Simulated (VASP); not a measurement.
Given:

```
CELL_PARAMETERS angstrom
      0.01514     3.02792     3.02792
      3.02792     0.01514     3.02792
      3.04306     3.04306     0.00000
ATOMIC_POSITIONS crystal
  Al 0.25000 0.25000 0.25000
  Al 0.75000 0.75000 0.75000
  Au 0.00000 0.00000 0.00000
```

Method: PBE GGA, VASP's PBE PAW potentials (set 64) (plane waves; VASP). Settings: 480 eV cut-off, 8×8×8 Γ-centred mesh, first-order Methfessel-Paxton smearing of 0.10 eV, potentials Al Au.

### Question
Give the force on each atom (eV/Å).

### Answer

| atom | Fx | Fy | Fz |
|---|---|---|---|
| Al1 | 0.000 | 0.000 | -0.069 |
| Al2 | 0.000 | 0.000 | 0.069 |
| Au3 | 0.000 | 0.000 | 0.000 |

### Question
Give the stress tensor in GPa (positive for a compressed cell).

### Answer

```
-0.07  -0.61   0.00
-0.61  -0.07   0.00
 0.00   0.00  -0.02
```
The pressure is its mean diagonal, -0.05 GPa.

The compound is AuAl2 in the fluorite structure. This cell was strained or had an atom moved on purpose. The electron count is odd and the run is not spin-polarised, which forces a metal.
